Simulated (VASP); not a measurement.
Computed with PBEsol GGA, VASP's PBE PAW potentials (set 64) (plane waves; VASP 6.6.1).

The input files of a VASP run:

File POSCAR:
```
B2O3
1
    3.9163955836    -2.3120364505     0.0000000000
    3.9163955836     2.3120364505     0.0000000000
    0.0000000000     0.0000000000     4.1380575165
B O
4 6
Direct
  0.3244136895   0.0057717630   0.4433486319
  0.6755863105   0.9942282370   0.9433486319
  0.9942282370   0.6755863105   0.4433486319
  0.0057717630   0.3244136895   0.9433486319
  0.2453316892   0.7546683108   0.5008046402
  0.7546683108   0.2453316892   1.0008046402
  0.6604360292   0.9210166989   0.5699540480
  0.3395639708   0.0789833011   0.0699540480
  0.0789833011   0.3395639708   0.5699540480
  0.9210166989   0.6604360292   0.0699540480
```

### INCAR
```
! general
SYSTEM  =B2O3
PREC    =Accurate
ENCUT   =520
LREAL   =.FALSE.
LASPH   =.TRUE.

! electronic loop
EDIFF   =1E-7
NELM    =100
ALGO    =Normal

! smearing
ISMEAR  =0
SIGMA   =0.01

! functional
GGA     =PS

! ions
ISIF    =2

! output
LWAVE   =.FALSE.
LCHARG  =.FALSE.

! other
LCALCPOL=.TRUE.
DIPOL   =0.123 0.137 0.151
```

File KPOINTS:
```
Automatic mesh
0
Gamma
6 6 6
0 0 0
```

POTCAR, in this order: B O (PBE.64 set). Program: vasp_std.

The run wrote:

OSZICAR:
```
       N       E                     dE             d eps       ncg     rms          rms(c)
DAV:   1     0.276151081309E+03    0.27615E+03   -0.27737E+04  3120   0.157E+03
DAV:   2    -0.749254443147E+02   -0.35108E+03   -0.34027E+03  4054   0.358E+02
DAV:   3    -0.886427186446E+02   -0.13717E+02   -0.13670E+02  3744   0.756E+01
DAV:   4    -0.887953493380E+02   -0.15263E+00   -0.15237E+00  3776   0.861E+00
DAV:   5    -0.887977388496E+02   -0.23895E-02   -0.23888E-02  3654   0.106E+00    0.156E+01
DAV:   6    -0.837937415690E+02    0.50040E+01   -0.19039E+01  3696   0.268E+01    0.593E+00
DAV:   7    -0.836834281925E+02    0.11031E+00   -0.79335E-01  3760   0.551E+00    0.350E+00
DAV:   8    -0.836477000001E+02    0.35728E-01   -0.18249E-01  3738   0.310E+00    0.586E-01
DAV:   9    -0.836421180408E+02    0.55820E-02   -0.18766E-02  3738   0.117E+00    0.245E-01
DAV:  10    -0.836422632568E+02   -0.14522E-03   -0.12940E-02  3744   0.787E-01    0.114E-01
DAV:  11    -0.836422530134E+02    0.10243E-04   -0.22863E-03  3720   0.405E-01    0.285E-02
DAV:  12    -0.836422502687E+02    0.27448E-05   -0.22466E-04  3744   0.131E-01    0.958E-03
DAV:  13    -0.836422573736E+02   -0.71049E-05   -0.36125E-05  3744   0.423E-02    0.928E-03
DAV:  14    -0.836422567277E+02    0.64593E-06   -0.50465E-06  3832   0.202E-02    0.273E-03
DAV:  15    -0.836422567375E+02   -0.98098E-08   -0.17361E-06  3732   0.924E-03    0.736E-04
DAV:  16    -0.836422567451E+02   -0.76170E-08   -0.70197E-08  2472   0.191E-03
   1 F= -.83642257E+02 E0= -.83642257E+02  d E =-.114641E-40
```

OUTCAR:
```
------------------------ aborting loop because EDIFF is reached ----------------------------------------
  FORCE on cell =-STRESS in cart. coord.  units (eV):
  Direction    XX          YY          ZZ          XY          YZ          ZX
  --------------------------------------------------------------------------------------
  Total        1.1500794      0.7614020     -0.4436780      0.0000000      0.0000000      0.0000000
  in kB       24.5884211     16.2785932     -9.4857300      0.0000000      0.0000000      0.0000000
  external PRESSURE =      10.4604281 kB  Pullay stress =       0.0000000 kB
  volume of cell :       74.94
      direct lattice vectors                 reciprocal lattice vectors
     3.916395584 -2.312036450  0.000000000     0.127668411 -0.216259566  0.000000000
     3.916395584  2.312036450  0.000000000     0.127668411  0.216259566  0.000000000
     0.000000000  0.000000000  4.138057516     0.000000000  0.000000000  0.241659280
 POSITION                                       TOTAL-FORCE (eV/Angst)
 -----------------------------------------------------------------------------------
      1.29314     -0.73671      1.83460         0.152102      0.007811     -1.310380
      6.53965      0.73671      3.90363        -0.152102     -0.007811     -1.310380
      6.53965     -0.73671      1.83460        -0.152102      0.007811     -1.310380
      1.29314      0.73671      3.90363         0.152102     -0.007811     -1.310380
      3.91640      1.17760      2.07236         0.000000     -0.061132      0.085025
      3.91640     -1.17760      0.00333         0.000000      0.061132      0.085025
      6.19359      0.60247      2.35850         0.403227      0.103465      1.267867
      1.63920     -0.60247      0.28947        -0.403227     -0.103465      1.267867
      1.63920      0.60247      2.35850        -0.403227      0.103465      1.267867
      6.19359     -0.60247      0.28947         0.403227     -0.103465      1.267867
 -----------------------------------------------------------------------------------
    total drift:                                0.000000     -0.000000     -0.000579
  FREE ENERGIE OF THE ION-ELECTRON SYSTEM (eV)
  ---------------------------------------------------
  free  energy   TOTEN  =       -83.6422567451 eV

  energy  without entropy=      -83.6422567451  energy(sigma->0) =      -83.64225675

            Ionic dipole moment: p[ion]=(   -48.87662    -1.55369    23.83826 ) |e| Angst

 Total electronic dipole moment: p[elc]=(    -0.00000     0.00000    -0.97897 ) |e| Angst
```
(Selected blocks of OUTCAR.)

The structure comes from a computed database's B2O3 entry (Cmc2_1); how it stands against other phases isn't given here. It was relaxed first, and then its atoms were moved a fraction 0.15 of the way towards a centrosymmetric arrangement, as one step of a polarization path. So this isn't the equilibrium structure, and the forces are large.
